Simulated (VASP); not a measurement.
A hop in Cu (fcc): Al adatom between hollow sites of the close-packed face, in a supercell of 28 atoms. Nudged elastic band with 3 images between relaxed ends, without a climbing image, so the barrier is a lower bound. Method: PBE GGA, VASP's PBE PAW potentials (set 64) (plane waves; VASP). Numerical set-up: PREC = Normal, LREAL = Auto, ISYM = 0, 400 eV cut-off, 2×2×1 Monkhorst-Pack mesh, first-order Methfessel-Paxton smearing of 0.10 eV, potentials Cu Al.

The cell holds a wide vacuum, so values per volume refer to the whole cell.

First end (POSCAR):

```
AlCu27
1.0
     7.703582    0.000000    0.000000
     3.851791    6.671497    0.000000
     0.000000    0.000000   20.373341
Cu Al
27 1
Direct
     0.111201    0.111201    0.448263
     0.445205    0.109306    0.449451
     0.778835    0.109358    0.449452
     0.109306    0.445205    0.449451
     0.444473    0.444473    0.448334
     0.778853    0.445338    0.449447
     0.109358    0.778835    0.449452
     0.445338    0.778853    0.449447
     0.777775    0.777775    0.450199
     0.890767    0.221350    0.550062
     0.221276    0.221276    0.550079
     0.555323    0.222603    0.549914
     0.888836    0.555743    0.552309
     0.222603    0.555323    0.549914
     0.555453    0.555453    0.549930
     0.888762    0.888762    0.552298
     0.221350    0.890767    0.550062
     0.555743    0.888836    0.552309
     0.000541    0.000541    0.653742
     0.332399    0.000470    0.653817
     0.666013    0.001172    0.654643
     0.000470    0.332399    0.653817
     0.329316    0.329316    0.651090
     0.674590    0.329192    0.651090
     0.001171    0.666013    0.654643
     0.329192    0.674590    0.651090
     0.665996    0.665996    0.654635
     0.444298    0.444298    0.742180
```

Last end:

```
AlCu27
1.0
     7.703582    0.000000    0.000000
     3.851791    6.671497    0.000000
     0.000000    0.000000   20.373341
Cu Al
27 1
Direct
     0.111719    0.111719    0.449496
     0.443085    0.111732    0.449521
     0.778355    0.109744    0.449628
     0.111732    0.443085    0.449521
     0.444144    0.444144    0.448603
     0.778192    0.444280    0.448593
     0.109744    0.778355    0.449628
     0.444280    0.778192    0.448593
     0.778421    0.778421    0.449627
     0.890151    0.221415    0.550436
     0.222253    0.222253    0.552633
     0.554957    0.221431    0.550473
     0.890182    0.555025    0.550445
     0.221431    0.554957    0.550473
     0.555557    0.555557    0.549254
     0.888770    0.888770    0.552341
     0.221415    0.890151    0.550436
     0.555025    0.890182    0.550445
     0.000070    0.000070    0.654037
     0.334193   -0.001583    0.654509
     0.666348    0.000164    0.654113
    -0.001583    0.334193    0.654509
     0.334227    0.334227    0.654529
     0.671298    0.324391    0.651164
     0.000164    0.666348    0.654113
     0.324391    0.671298    0.651164
     0.671273    0.671273    0.651154
     0.555761    0.555761    0.741683
```

**Question.** Predict the energy profile and the barrier.

**Answer.** 
```tsv
image	path length (Å)	E − E(first end) (eV)
0	0.00	0.000
1	0.39	0.012
2	0.79	0.023
3	1.18	0.012
4	1.58	0.001
```
The highest image is number 2 (counting the first end as 0), 0.79 Å along the path. The barrier is 0.02 eV forward and 0.02 eV back; the ends differ by 0.00 eV.

The cell is a thin slab with vacuum, built from Cu (fcc): Al adatom between hollow sites of the close-packed face.
